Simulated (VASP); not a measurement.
Method: LDA (Ceperley-Alder, Perdew-Zunger), VASP's LDA PAW potentials (set 64) (plane waves; VASP).

VASP input:

KPOINTS_OPT:
```
k-points along high-symmetry lines
15
Line-mode
Reciprocal
  0.000000   0.000000   0.000000 ! GAMMA
  0.500000   0.500000   0.000000 ! S

  0.000000   0.000000   0.000000 ! GAMMA
  0.000000   0.000000   0.500000 ! Z

  0.000000   0.000000   0.000000 ! GAMMA
  0.500000   0.000000   0.000000 ! X

  0.000000   0.000000   0.000000 ! GAMMA
  0.000000   0.500000   0.000000 ! Y

  0.000000   0.000000   0.000000 ! GAMMA
  0.500000   0.000000   0.500000 ! U

  0.000000   0.000000   0.000000 ! GAMMA
  0.000000   0.500000   0.500000 ! T

  0.500000   0.500000   0.000000 ! S
  0.500000   0.500000   0.500000 ! R

  0.000000   0.000000   0.500000 ! Z
  0.500000   0.500000   0.500000 ! R
```

File POSCAR:
```
Sn
6.4504820
  0.7015600200   0.0000000000   0.0000000000
  0.0000000000   0.7158775715   0.0000000000
  0.0000000000   0.0000000000   1.0000000394
Sn
4
Cart
  0.0000000000   0.0000000000   0.9980260203
  0.3507800100   0.0000000000   0.2519740290
  0.3507800100   0.3579387857   0.4980260005
  0.0000000000   0.3579387857   0.7519740488
```

**INCAR**
```
ALGO=Normal
EDIFF=1E-6
ENCUT=400
ISIF=2
ISMEAR=0
LASPH=.TRUE.
LCHARG=.FALSE.
LMAXMIX=4
LORBIT=11
LREAL=.FALSE.
LWAVE=.TRUE.
NELM=100
PREC=Accurate
SIGMA=0.05
SYSTEM=Sn
```

KPOINTS:
```
K-points
0
G
 5 5 4
0 0 0
```

POTCAR, in this order: Sn_d (LDA.64 set). Program: vasp_std.

The run wrote:

File OUTCAR:
```
 ion  position               nearest neighbor table
   1  0.000  0.000  0.998-   2 2.79   2 2.79   4 2.80   4 2.80
   2  0.500  0.000  0.252-   1 2.79   1 2.79   3 2.80   3 2.80
   3  0.500  0.500  0.498-   4 2.79   4 2.79   2 2.80   2 2.80
   4  0.000  0.500  0.752-   3 2.79   3 2.79   1 2.80   1 2.80
  LATTYP: Found a simple orthorhombic cell.
 ALAT       =     4.5254002812
 B/A-ratio  =     1.0204081632
 C/A-ratio  =     1.4253948499
 Subroutine PRICEL returns following result:
  LATTYP: Found a body centered orthorhombic cell.
 ALAT       =     4.5254002812
 B/A-ratio  =     1.0204081632
 C/A-ratio  =     1.4253948499
 Subroutine GETGRP returns: Found  8 space group operations
The static configuration has the point symmetry C_2v.
 The point group associated with its full space group is D_2h.
The dynamic configuration has the point symmetry C_2v.
 Subroutine INISYM returns: Found  8 space group operations
 Subroutine IBZKPT returns following result:
 Found     27 irreducible k-points:

 Following reciprocal coordinates:
            Coordinates               Weight
  0.000000  0.000000  0.000000      1.000000
...
```

### OSZICAR
```
       N       E                     dE             d eps       ncg     rms          rms(c)
DAV:   1     0.513153341660E+03    0.51315E+03   -0.25164E+04  1782   0.215E+03
DAV:   2     0.498359226413E+02   -0.46332E+03   -0.45980E+03  1782   0.538E+02
DAV:   3    -0.153655773947E+02   -0.65202E+02   -0.64798E+02  2077   0.195E+02
DAV:   4    -0.180090116375E+02   -0.26434E+01   -0.26400E+01  2032   0.461E+01
DAV:   5    -0.180938759244E+02   -0.84864E-01   -0.84860E-01  2717   0.784E+00    0.476E+00
DAV:   6    -0.179147199791E+02    0.17916E+00   -0.96427E-02  2193   0.284E+00    0.273E+00
DAV:   7    -0.178240150764E+02    0.90705E-01   -0.16521E-01  1908   0.279E+00    0.212E-01
DAV:   8    -0.178254866664E+02   -0.14716E-02   -0.12788E-02  2128   0.106E+00    0.914E-02
DAV:   9    -0.178256824331E+02   -0.19577E-03   -0.50896E-04  2517   0.131E-01    0.303E-02
DAV:  10    -0.178256757608E+02    0.66724E-05   -0.55670E-05  2192   0.719E-02    0.854E-03
DAV:  11    -0.178256768700E+02   -0.11093E-05   -0.46467E-06  1589   0.139E-02    0.204E-03
DAV:  12    -0.178256767674E+02    0.10266E-06   -0.60175E-07  1130   0.530E-03
   1 F= -.17825677E+02 E0= -.17825468E+02  d E =-.416619E-03
       N       E                     dE             ncg
       N       E                     dE             ncg
       N       E                     dE             ncg
       N       E                     dE             ncg
       N       E                     dE             ncg
```

OUTCAR:
```
------------------------ aborting loop because EDIFF is reached ----------------------------------------
  FORCE on cell =-STRESS in cart. coord.  units (eV):
  Direction    XX          YY          ZZ          XY          YZ          ZX
  --------------------------------------------------------------------------------------
  Total        0.8691004     -0.0692326      0.0046434      0.0000000      0.0000000      0.0000000
  in kB       10.3300025     -0.8228884      0.0551904      0.0000000      0.0000000      0.0000000
  external PRESSURE =       3.1874348 kB  Pullay stress =       0.0000000 kB
  volume of cell :      134.80
      direct lattice vectors                 reciprocal lattice vectors
     4.525400281  0.000000000  0.000000000     0.220974928  0.000000000  0.000000000
     0.000000000  4.617755389  0.000000000     0.000000000  0.216555429  0.000000000
     0.000000000  0.000000000  6.450482254     0.000000000  0.000000000  0.155027169
 POSITION                                       TOTAL-FORCE (eV/Angst)
 -----------------------------------------------------------------------------------
      0.00000      0.00000      6.43775        -0.000000      0.000000     -0.000757
      2.26270      0.00000      1.62535         0.000000      0.000000      0.000757
      2.26270      2.30888      3.21251        -0.000000      0.000000     -0.000757
      0.00000      2.30888      4.85060        -0.000000      0.000000      0.000757
 -----------------------------------------------------------------------------------
    total drift:                                0.000000      0.000000     -0.000000
  FREE ENERGIE OF THE ION-ELECTRON SYSTEM (eV)
  ---------------------------------------------------
  free  energy   TOTEN  =       -17.8256767674 eV

  energy  without entropy=      -17.8252601486  energy(sigma->0) =      -17.82546846

 total charge

# of ion       s       p       d       tot
------------------------------------------
    1        1.173   1.235   9.969  12.377
    2        1.173   1.235   9.969  12.377
    3        1.173   1.235   9.969  12.377
    4        1.173   1.235   9.969  12.377
--------------------------------------------------
tot          4.693   4.941  39.875  49.509
```
(Selected blocks of OUTCAR.)

OUTCAR:
```
 val. band max:        5.6105767717   @ k =   0.0000   0.0000   0.0000

 cond. band min:       5.6974637204   @ k =   0.0000   0.0000   0.0000


 Fermi energy:         5.6458149760

 k-point     1 :       0.0000    0.0000    0.0000
  band No.  band energies     occupation
      1     -16.1805      2.00000
      2     -16.1665      2.00000
      3     -16.1312      2.00000
      4     -16.1170      2.00000
      5     -16.1093      2.00000
      6     -16.0594      2.00000
      7     -16.0525      2.00000
      8     -16.0356      2.00000
      9     -16.0262      2.00000
     10     -15.8839      2.00000
     11     -15.8815      2.00000
     12     -15.8094      2.00000
     13     -15.7938      2.00000
     14     -15.7456      2.00000
     15     -15.7281      2.00000
     16     -15.7250      2.00000
     17     -15.7234      2.00000
     18     -15.7170      2.00000
     19     -15.6602      2.00000
     20     -15.6474      2.00000
     21      -5.2203      2.00000
     22      -2.1054      2.00000
     23      -2.0556      2.00000
     24       2.9039      2.00000
     25       3.1086      2.00000
     26       4.8093      2.00000
     27       5.5100      1.99988
     28       5.6106      1.68108
     29       5.6975      0.14406
     30       6.1079      0.00000
     31       6.3993      0.00000
     32       7.6181      0.00000
     33       7.6732      0.00000

 k-point     2 :       0.2000    0.0000    0.0000
  band No.  band energies     occupation
      1     -16.1957      2.00000
      2     -16.1670      2.00000
      3     -16.1317      2.00000
      4     -16.1282      2.00000
      5     -16.1222      2.00000
      6     -16.0392      2.00000
      7     -16.0253      2.00000
      8     -16.0202      2.00000
      9     -15.9747      2.00000
     10     -15.8949      2.00000
     11     -15.8752      2.00000
     12     -15.8529      2.00000
     13     -15.8098      2.00000
     14     -15.7789      2.00000
     15     -15.7602      2.00000
...
```

Unless said otherwise, spin-orbit coupling is left out, though it shifts the bands of the heavy elements here.

The compound is Sn in the diamond structure, grey tin, stable below 13 °C. This periodic cell, which has no surfaces, stands for a (001) film held at an in-plane strain of -2 % and +0 %. The band edges printed above are those of the 5×5×4 mesh alone, and their separation is not a real gap: with the k-points along the high-symmetry lines included, the gap is zero.
